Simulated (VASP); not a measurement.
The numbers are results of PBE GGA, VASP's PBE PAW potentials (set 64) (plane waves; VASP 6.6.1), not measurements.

A VASP calculation is set up with these files.

File POSCAR:
```
CdI2
1
    4.2893500000     0.0000000000     0.0000000000
   -2.1446750000     3.7146860000     0.0000000000
    0.0000000000     0.0000000000    36.3727900000
Cd I
5 10
Direct
  0.6618400000   0.3373960000   0.7992140000
  0.3132750000   0.6571840000   0.1995450000
  0.0061960000  -0.0055390000   0.4023000000
 -0.0026040000   0.0096830000   0.5987320000
 -0.0188860000  -0.0175000000   0.0005470000
  0.6564510000   0.3243850000   0.9511030000
  0.3463080000   0.6803180000   0.0481920000
  0.6760610000   0.3419130000   0.1545310000
  0.3594600000   0.6784850000   0.8454330000
  0.3348980000   0.6802890000   0.4474140000
  0.6485490000   0.3320410000   0.5534680000
  0.6700360000   0.3331250000   0.3515060000
  0.3391560000   0.6510180000   0.6461930000
  0.0078530000   0.0005870000   0.7535910000
  0.0014080000  -0.0033830000   0.2482320000
```

**INCAR**
```
SIGMA=0.01   # width (eV)
LWAVE=.FALSE.
GGA=PE   # PBE
LREAL=Auto   # projection in real space or not
SYSTEM=CdI2
PREC=Accurate
ENCUT=300
EDIFF=1E-6   # SCF stop (eV)
ALGO=Normal   # blocked Davidson
LCHARG=.FALSE.
LASPH=.TRUE.
NELM=100
LMAXMIX=4
ISIF=2   # forces and stress, cell fixed
ISMEAR=0   # Gaussian
```

File KPOINTS:
```
Automatic mesh
0
Gamma
4 4 1
0 0 0
```

POTCAR, in this order: Cd I (PBE.64 set). Program: vasp_std.

At this cut-off the stress carries a Pulay error, which pulls relaxed volumes low.

Q: Predict the energy per atom (σ→0), pressure.

A: 
The energy per atom (σ→0) is -1.828 eV/atom. The pressure is 1.05 GPa.

### OSZICAR
```
...
DAV:   9    -0.274245972583E+02    0.95767E-03   -0.34156E-02  1800   0.638E-01    0.756E-01
DAV:  10    -0.274237666194E+02    0.83064E-03   -0.43888E-03  1676   0.184E-01    0.199E-01
DAV:  11    -0.274237661705E+02    0.44892E-06   -0.53785E-04  1864   0.632E-02    0.742E-02
DAV:  12    -0.274237936502E+02   -0.27480E-04   -0.48376E-05  1968   0.307E-02    0.487E-02
DAV:  13    -0.274238031933E+02   -0.95431E-05   -0.23159E-05  1904   0.206E-02    0.234E-02
DAV:  14    -0.274238046808E+02   -0.14875E-05   -0.45682E-06  1560   0.848E-03    0.156E-02
DAV:  15    -0.274238045965E+02    0.84259E-07   -0.15307E-06  1216   0.470E-03
   1 F= -.27423805E+02 E0= -.27423805E+02  d E =-.731473E-48
```

The structure comes from a computed database's CdI2 entry; how it stands against other phases isn't given here. The cell was not relaxed at this level, atoms are displaced from their ideal sites. The k-mesh is coarse (spacing up to 0.42 per Å, 2π included), so the numbers may not be converged in it.
